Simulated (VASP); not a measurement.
Calculation: LDA (Ceperley-Alder, Perdew-Zunger), VASP's LDA PAW potentials (set 64) (plane waves; VASP). For the first row: Numerical set-up: 400 eV cut-off, 7×7×7 Γ-centred mesh, tetrahedra with Blöchl corrections, potentials In_d Te.

| system | energy (eV/atom) |
|---|---|
| In2Te3 (space group Imm2) | -3.8161 |
| In (bct) | -3.2172 |
| Te (trig) | -3.8022 |

The references are the elements' solids at the same level; no temperature or zero-point terms are added.   Spin-orbit coupling is left out.

**Question.** What is the formation energy per atom of In₂Te₃?

**Answer.** The references average (2×(-3.2172) + 3×(-3.8022))/5 = -3.5682 eV, so the formation energy is -3.8161 − (-3.5682) = -0.248 eV/atom.
